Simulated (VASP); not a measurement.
# Y4Al4Si7O26 (yttrium aluminosilicate glass) in VASP: single point with PBE

Aim: the single point of Y4Al4Si7O26 (yttrium aluminosilicate glass) with PBE.

All numbers are computed with VASP 6.6.1; they aren't measurements. Logs are shortened: lines on timing, memory, paths and dates and some standing lists are left out, and cuts for length are marked.

### 1 The cell of the first run

The cell holds an amorphous packing of atoms, 41 atoms: a = 8.370 Å, b = 8.291 Å, c = 8.260 Å, α = 90.33°, β = 85.22°, γ = 89.35°.

### 2 Single point, PBE

File INCAR:

```
  PREC = Accurate
  ENCUT = 520
  EDIFF = 1E-6
  ISMEAR = -1
  SIGMA = 0.05
  LREAL = Auto
  LASPH = T
  NELM = 80
  ALGO = Normal
  ISIF = 2
  LWAVE = F
  LCHARG = F
  GGA = PE
  NBANDS = 146
  ISYM = 0
```

File KPOINTS:

```
regular mesh
0
Gamma
  2 2 2
```

File POSCAR:

```
Y4Al4Si7O26
1.0
    8.3625724184      0.0475263154      0.3469604504
    0.0475263154      8.2907932383     -0.0248502476
    0.3469604504     -0.0248502476      8.2525483161
Si Y Al O
7 4 4 26
Direct
    0.0694775843      0.5356295248      0.0856109919
    0.0204659510      0.5554436289      0.7347290144
    0.8257092163     -0.0052645853      0.1242110793
    0.4760771785      0.8199252084      0.7011035476
    0.8822016739      0.0713840766      0.7495292850
    1.0278846226      0.8125119541      0.5212397516
    0.7780889491      0.3497341118      0.2286062870
    0.1543936128      0.9247995623      0.9333043305
    0.6932902605      0.5906076729      0.5140675705
    0.6637785333      0.6428752863      1.0151544826
    0.5165756096      0.1724770824      0.9377808588
    0.0839875264      0.3691748228      0.4028378004
    0.1888777821      0.0343677656      0.2759193786
    0.2461903956      0.1515067934      0.6336996639
    0.3579815143      0.4683931981      0.8119382219
    0.9324828941      0.6643376921      0.4483987171
    0.4901873313      0.4453832903     -0.0348615012
    0.9073285600      0.9633707167      0.5827043751
    0.6335066571      0.4782340321      0.2752206269
    0.3335264263      0.9621622411      0.7021387713
    0.1659747227      0.4440635579      0.2169546207
    0.4222372330      0.6253416018      0.6828126506
    0.7283043097      0.1855233313      0.7659908808
    0.3781111064      0.2738717676      0.7310058433
    0.1813658502      0.8688030693      0.4064313803
    0.7195441416      0.8444902886      0.1810437677
    0.6103636399      0.8295821102      0.5524967118
    0.8862075554      0.4559019441      0.0859498513
    0.0677041584      0.1353418461      0.7686127154
    0.0019780273      0.0398982304      0.1805210159
    0.8704119158     -0.0414454033      0.9218518680
    0.1404921900      0.4921928918      0.8882675520
    0.0715152739      0.7265583823      0.0787780866
    0.8277196438      0.5641414474      0.7769702023
    0.8783122212      0.3241603749      0.3857763228
    0.7212848153      0.1759869756      0.1430366822
    0.3132491118      1.0517943320      0.0928522778
    0.1048325118      0.4341157381      0.6001729445
    0.0869428388      0.7421070226      0.7018942930
    0.2063694502      0.1887923291      0.4265280510
    0.5299450037      0.8355720869      0.8874390287
```

Potentials or basis: VASP PAW PBE potentials, release 64 (Si, Y_sv, Al, O).

On the command line:

```
> cat potpaw_PBE.64/Si/POTCAR potpaw_PBE.64/Y_sv/POTCAR potpaw_PBE.64/Al/POTCAR potpaw_PBE.64/O/POTCAR > POTCAR
> mpirun -np 1 vasp_std > vasp.out
```

OUTCAR:

```text
PREC = Accurate
   ENCUT = 520
   EDIFF = 1E-6
   ISMEAR = -1
   LREAL = Auto
   LASPH = T
   NELM = 80
   ISIF = 2
   GGA = PE
   ISYM = 0

 ion  position               nearest neighbor table
   1  0.069  0.536  0.086-  33 1.58  21 1.60  28 1.68  32 1.72   2 2.97  12 2.98   7 3.06  15 3.21
                             8 3.53  10 3.60
   2  0.020  0.555  0.735-  38 1.61  34 1.62  39 1.67  32 1.76   6 2.77   1 2.97  15 3.03  12 3.14
                             9 3.42  10 3.69   8 3.69
   3  0.826  0.995  0.124-  26 1.59  30 1.63  31 1.71  36 1.73   7 3.07   8 3.10  10 3.38  11 3.44

   4  0.476  0.820  0.701-  27 1.60  41 1.64  20 1.67  22 1.69   9 2.95  15 3.20   8 3.28  10 3.47
                            11 3.54
   5  0.882  0.071  0.750-  23 1.59  18 1.64  29 1.67  31 1.70   6 3.03   8 3.08  14 3.19  11 3.41

   6  0.028  0.813  0.521-  25 1.61  16 1.61  18 1.65  39 1.71   2 2.77  13 2.99   5 3.03   9 3.37

   7  0.778  0.350  0.229-  35 1.62  19 1.62  28 1.68  36 1.69  12 3.05   1 3.06   3 3.07   9 3.11
                            10 3.20  11 3.69
   8  0.154  0.925  0.933-  33 2.13  37 2.22  20 2.35  29 2.36  31 2.40  30 2.49  39 2.54  13 3.00
                             5 3.08   3 3.10  14 3.16   4 3.28   1 3.53  11 3.68   2 3.69
   9  0.693  0.591  0.514-  27 2.11  16 2.13  19 2.27  34 2.54  22 2.57  35 2.83   4 2.95   7 3.11
                             6 3.37   2 3.42  15 3.73  12 3.78  10 4.15  10 4.17
  10  0.664  0.643  0.015-  26 2.23  41 2.26  17 2.26  34 2.39  28 2.52  19 2.55   7 3.20   3 3.38
                             4 3.47  15 3.50   1 3.60   2 3.69   9 4.15  11 4.17   9 4.17
  11  0.517  0.172  0.938-  23 2.18  17 2.28  37 2.29  24 2.30  36 2.51  41 2.82  15 3.01  20 3.11
                             5 3.41   3 3.44  14 3.52   4 3.54   8 3.68   7 3.69  10 4.17
  12  0.084  0.369  0.403-  38 1.74  21 1.75  35 1.78  40 1.82   1 2.98  14 3.03   7 3.05  13 3.06
                             2 3.14   9 3.78
  13  0.189  0.034  0.276-  25 1.75  37 1.77  40 1.80  30 1.81   6 2.99   8 3.00  12 3.06  14 3.18

  14  0.246  0.152  0.634-  24 1.75  29 1.79  40 1.80  20 1.84  38 2.64  12 3.03   8 3.16  13 3.18
                            15 3.19   5 3.19  11 3.52
  15  0.358  0.468  0.812-  24 1.74  22 1.75  17 1.76  32 1.88  11 3.01   2 3.03  14 3.19   4 3.20
                             1 3.21  10 3.50   9 3.73
  16  0.932  0.664  0.448-   6 1.61   9 2.13
  17  0.490  0.445  0.965-  15 1.76  10 2.26  11 2.28
  18  0.907  0.963  0.583-   5 1.64   6 1.65
  19  0.634  0.478  0.275-   7 1.62   9 2.27  10 2.55
  20  0.334  0.962  0.702-   4 1.67  14 1.84   8 2.35  11 3.11
  21  0.166  0.444  0.217-   1 1.60  12 1.75
  22  0.422  0.625  0.683-   4 1.69  15 1.75   9 2.57
  23  0.728  0.186  0.766-   5 1.59  11 2.18
  24  0.378  0.274  0.731-  15 1.74  14 1.75  11 2.30
  25  0.181  0.869  0.406-   6 1.61  13 1.75
  26  0.720  0.844  0.181-   3 1.59  10 2.23
  27  0.610  0.830  0.552-   4 1.60   9 2.11
  28  0.886  0.456  0.086-   1 1.68   7 1.68  10 2.52
  29  0.068  0.135  0.769-   5 1.67  14 1.79   8 2.36
  30  0.002  0.040  0.181-   3 1.63  13 1.81   8 2.49
  31  0.870  0.959  0.922-   5 1.70   3 1.71   8 2.40
  32  0.140  0.492  0.888-   1 1.72   2 1.76  15 1.88
  33  0.072  0.727  0.079-   1 1.58   8 2.13
  34  0.828  0.564  0.777-   2 1.62  10 2.39   9 2.54
  35  0.878  0.324  0.386-   7 1.62  12 1.78   9 2.83
  36  0.721  0.176  0.143-   7 1.69   3 1.73  11 2.51
  37  0.313  0.052  0.093-  13 1.77   8 2.22  11 2.29
  38  0.105  0.434  0.600-   2 1.61  12 1.74  14 2.64
  39  0.087  0.742  0.702-   2 1.67   6 1.71   8 2.54
  40  0.206  0.189  0.427-  13 1.80  14 1.80  12 1.82
  41  0.530  0.836  0.887-   4 1.64  10 2.26  11 2.82

IMPORTANT INFORMATION: All symmetrisations will be switched off!
NOSYMM: (Re-)initialisation of all symmetry stuff for point group C_1.

----------------------------------------------------------------------------------------

                                     Primitive cell

  volume of cell :     571.1460

  direct lattice vectors                    reciprocal lattice vectors
     8.362572418  0.047526315  0.346960450     0.119793466 -0.000701809 -0.005038569
     0.047526315  8.290793238 -0.024850248    -0.000701809  0.120620921  0.000392722
     0.346960450 -0.024850248  8.252548316    -0.005038569  0.000392722  0.121387710

  length of vectors
     8.369901897  8.290966699  8.259876076     0.119901436  0.120623602  0.121492871

  position of ions in fractional coordinates (direct lattice)
     0.069477584  0.535629525  0.085610992
     0.020465951  0.555443629  0.734729014
     0.825709216  0.994735415  0.124211079
     0.476077178  0.819925208  0.701103548
     0.882201674  0.071384077  0.749529285
     0.027884623  0.812511954  0.521239752
[... 33 lines left out ...]
     0.206369450  0.188792329  0.426528051
     0.529945004  0.835572087  0.887439029

  ion indices of the primitive-cell ions
   primitive index   ion index
                 1           1
                 2           2
                 3           3
                 4           4
                 5           5
                 6           6
[... 33 lines left out ...]
                40          40
                41          41

----------------------------------------------------------------------------------------

 KPOINTS: regular mesh

Automatic generation of k-mesh.
 Grid dimensions read from file:
 generate k-points for:    2    2    2

 Generating k-lattice:

  Cartesian coordinates                     Fractional coordinates (reciprocal lattice)
     0.059896733 -0.000350904 -0.002519285     0.500000000 -0.000000000  0.000000000
    -0.000350904  0.060310460  0.000196361    -0.000000000  0.500000000  0.000000000
    -0.002519285  0.000196361  0.060693855    -0.000000000  0.000000000  0.500000000

  Length of vectors
     0.059950718  0.060311801  0.060746435

  Shift w.r.t. Gamma in fractional coordinates (k-lattice)
     0.000000000  0.000000000  0.000000000

 Subroutine IBZKPT returns following result:
 ===========================================

 Found      8 irreducible k-points:

 Following reciprocal coordinates:
            Coordinates               Weight
  0.000000  0.000000  0.000000      1.000000
  0.500000 -0.000000  0.000000      1.000000
  0.000000  0.500000  0.000000      1.000000
  0.500000  0.500000  0.000000      1.000000
  0.000000  0.000000  0.500000      1.000000
  0.500000  0.000000  0.500000      1.000000
  0.000000  0.500000  0.500000      1.000000
  0.500000  0.500000  0.500000      1.000000
   k-points           NKPTS =      8   k-points in BZ     NKDIM =      8   number of bands    NBANDS=    146
   number of dos      NEDOS =    301   number of ions     NIONS =     41
   total plane-waves  NPLWV = 262144
   dimension x,y,z NGX =    64 NGY =   64 NGZ =   64
   dimension x,y,z NGXF=   128 NGYF=  128 NGZF=  128
   ions per type =               7   4   4  26
   NGX,Y,Z   is equivalent  to a cutoff of  12.71, 12.83, 12.88 a.u.
   NGXF,Y,Z  is equivalent  to a cutoff of  25.42, 25.67, 25.76 a.u.
 SYSTEM =  unknown system
   PREC   = accura    normal or accurate (medium, high low for compatibility)
   ISTART =      0    job   : 0-new  1-cont  2-samecut
   ICHARG =      2    charge: 1-file 2-atom 10-const
   ISPIN  =      1    spin polarized calculation?
   LNONCOLLINEAR =      F non collinear calculations
   LSORBIT =      F    spin-orbit coupling
   LASPH  =      T    aspherical Exc in radial PAW
   ENCUT  =  520.0 eV  38.22 Ry    6.18 a.u.  15.56 15.42 15.36*2*pi/ulx,y,z
   NELM   =     80;   NELMIN=  2; NELMDL= -5     # of ELM steps
   EDIFF  = 0.1E-05   stopping-criterion for ELM
   LREAL  =      T    real-space projection
   EDIFFG = 0.1E-04   stopping-criterion for IOM
   NSW    =      0    number of steps for IOM
   IBRION =     -1    ionic relax: 0-MD 1-quasi-New 2-CG
   NFREE  =      0    steps in history (QN), initial steepest desc. (CG)
   ISIF   =      2    stress and relaxation
   ISYM   =      0    0-nonsym 1-usesym 2-fastsym
   POTIM  = 0.5000    time-step for ionic-motion
   TEBEG  =    0.0;   TEEND  =   0.0 temperature during run
   PSTRESS=    0.0 pullay stress
   NELECT =     240.0000    total number of electrons
   NUPDOWN=      -1.0000    fix difference up-down
   EMIN   =  10.00;   EMAX   =-10.00  energy-range for DOS
   EFERMI =   0.00;   METHOD = LEGACY
   ISMEAR =    -1;   SIGMA  =   0.05  broadening in eV -4-tet -1-fermi 0-gaus
   EFERMI_NEDOS =   21; number of points for ismear=-14 and -15
   IALGO  =     38    algorithm
   IMIX   =      4    mixing-type and parameters
     AMIX     =   0.40;   BMIX     =  1.00
     AMIX_MAG =   1.60;   BMIX_MAG =  1.00
  volume/ion in A,a.u.               =      13.93        94.01
  Fermi-wavevector in a.u.,A,eV,Ry     =   1.226204  2.317190 20.457411  1.503577
  Thomas-Fermi vector in A             =   2.361214
   LORBIT       =      0    0 simple, 1 ext, 2 COOP (PROOUT), +10 PAW based schemes
   GGA     = PE    functional components
   LHFCALC =     F    Hartree Fock is set to
   AEXX    =    0.0000 exact exchange contribution
   IVDW    =     0    specifies the selected vdW correction
   LEPSILON=     F    determine dielectric tensor
   LRPA    =     F    only Hartree local field effects (RPA)
 non-spin polarized calculation
  energy-cutoff  :      520.00
  volume of cell :      571.15
 maximum number of plane-waves:     15401
 NGX is ok and might be reduce to    64
   NGX = 31   NGY = 31   NGZ = 31

 number of electron     240.0000014 magnetization

 Free energy of the ion-electron system (eV)
  ---------------------------------------------------
  ext. energy  EPLUGINS =         0.00000000
  ---------------------------------------------------
  free energy    TOTEN  =      -326.85462734 eV

  energy without entropy =     -326.85462734  energy(sigma->0) =     -326.85462734

 E-fermi :   2.7216     XC(G=0):  -9.1786

 val. band max:        1.4886882394   @ k =   0.0000   0.0000   0.0000
 cond. band min:       5.7263228021   @ k =   0.0000   0.0000   0.0000
 fundamental gap:      4.2376345627
 Fermi energy:         2.7216054152

 k-point     1 :       0.0000    0.0000    0.0000
  band No.  band energies     occupation
      1     -39.0421      2.00000
      2     -39.0031      2.00000
      3     -38.8408      2.00000
      4     -38.8079      2.00000
      5     -19.4563      2.00000
      6     -19.3847      2.00000
[... 1069 lines left out ...]
    131       7.7716      0.00000
    132       7.8782      0.00000
 [bands above 132 left out]

------------------------ aborting loop because EDIFF is reached ----------------------------------------

  FORCE on cell =-STRESS in cart. coord.  units (eV):
  Direction    XX          YY          ZZ          XY          YZ          ZX
  --------------------------------------------------------------------------------------
  -------------------------------------------------------------------------------------
  Total        0.3805260      0.2624945      0.1633495      0.0527049      0.0071173     -0.0389868
  in kB        1.0674506      0.7363489      0.4582278      0.1478476      0.0199653     -0.1093657
  external PRESSURE =       0.7540091 kB  Pullay stress =       0.0000000 kB

 VOLUME and BASIS-vectors are now :
 -----------------------------------------------------------------------------
  energy-cutoff  :      520.00
  volume of cell :      571.15
      direct lattice vectors                 reciprocal lattice vectors
     8.362572418  0.047526315  0.346960450     0.119793466 -0.000701809 -0.005038569
     0.047526315  8.290793238 -0.024850248    -0.000701809  0.120620921  0.000392722
     0.346960450 -0.024850248  8.252548316    -0.005038569  0.000392722  0.121387710

 POSITION                                       TOTAL-FORCE (eV/Angst)
 -----------------------------------------------------------------------------------
      0.63617      4.44197      0.71730        -0.000435     -0.036279     -0.025033
      0.45247      4.58778      6.05668         0.054360     -0.037467      0.032182
      6.99543      8.28330      1.28683         0.008055      0.040411     -0.002134
      4.26345      6.80303      5.93070        -0.070426      0.010028      0.014373
      7.64093      0.61513      6.48984         0.016545     -0.023320     -0.002076
      0.45265      6.72474      4.29104         0.007210      0.029218      0.021020
[... 33 lines left out ...]
      1.88274      1.56445      3.58685        -0.008349     -0.016251      0.010640
      4.77932      6.93069      7.48674         0.023319      0.001951      0.055721
 -----------------------------------------------------------------------------------
    total drift:                                0.006900      0.006637      0.024121

  FREE ENERGIE OF THE ION-ELECTRON SYSTEM (eV)
  ---------------------------------------------------
  free  energy   TOTEN  =      -326.8546273426 eV

  energy  without entropy=     -326.8546273426  energy(sigma->0) =     -326.85462734
```

Run time: 23 min. Hardware: 1 thread of Intel Xeon Platinum 8259CL at 2.50GHz (Skylake/Cascade Lake), shared host; peak memory 0.84 GiB.

What came out:

| Property | Result |
| --- | --- |
| Free energy | -326.8546 eV |
| Pressure | 0.1 GPa |
| Largest force | 0.101 eV/Å |
| Band gap on the k mesh | 4.24 eV, direct |

Forces in eV/Å, atoms in the order of the input:
```
Si   0.000 -0.036 -0.025
Si   0.054 -0.037  0.032
Si   0.008  0.040 -0.002
Si  -0.070  0.010  0.014
Si   0.017 -0.023 -0.002
Si   0.007  0.029  0.021
Si  -0.020 -0.049 -0.050
Y    0.002  0.000  0.008
Y   -0.014 -0.018 -0.012
Y   -0.004  0.004  0.020
Y    0.000  0.004 -0.005
Al   0.022 -0.025  0.016
Al  -0.006  0.013 -0.017
Al   0.009  0.005 -0.021
Al  -0.028 -0.010 -0.015
O   -0.021 -0.057 -0.022
O    0.017  0.007  0.019
O    0.009 -0.007 -0.010
O   -0.052  0.061  0.022
O   -0.021  0.026 -0.003
O    0.010 -0.028  0.053
O   -0.005 -0.011  0.007
O   -0.068  0.045  0.016
O   -0.017 -0.004  0.000
O    0.033  0.022 -0.027
O   -0.050 -0.087  0.013
O    0.062  0.014 -0.067
O    0.003 -0.002 -0.004
O    0.025  0.000 -0.007
O    0.038  0.005  0.021
O    0.008  0.010 -0.008
O    0.014  0.010 -0.008
O    0.009  0.076 -0.020
O   -0.078  0.006  0.021
O    0.048  0.004  0.036
O    0.007  0.000 -0.011
O    0.011  0.000 -0.016
O    0.009 -0.020 -0.043
O    0.017  0.037  0.008
O   -0.008 -0.016  0.011
O    0.023  0.002  0.056
```

Levels at points of the mesh, in eV from the valence-band top:
```tsv
k point	band 116	band 117	band 118	band 119	band 120	band 121	band 122	band 123	band 124	band 125
(0.00, 0.00, 0.00)	-0.47	-0.42	-0.35	-0.29	0.00	4.24	5.29	5.39	5.51	5.62
(0.50, 0.00, 0.00)	-0.47	-0.39	-0.33	-0.26	-0.02	4.99	5.08	5.31	5.54	5.64
(0.00, 0.50, 0.00)	-0.43	-0.37	-0.35	-0.28	-0.01	4.93	5.12	5.34	5.49	5.63
(0.50, 0.50, 0.00)	-0.42	-0.39	-0.35	-0.26	-0.03	5.25	5.37	5.41	5.46	5.56
(0.00, 0.00, 0.50)	-0.44	-0.40	-0.38	-0.31	-0.04	4.86	5.29	5.30	5.47	5.67
(0.50, 0.00, 0.50)	-0.49	-0.39	-0.34	-0.30	-0.04	5.18	5.27	5.49	5.54	5.61
(0.00, 0.50, 0.50)	-0.43	-0.39	-0.37	-0.28	-0.05	5.13	5.31	5.49	5.51	5.71
(0.50, 0.50, 0.50)	-0.48	-0.39	-0.31	-0.28	-0.04	5.23	5.39	5.48	5.56	5.66
```
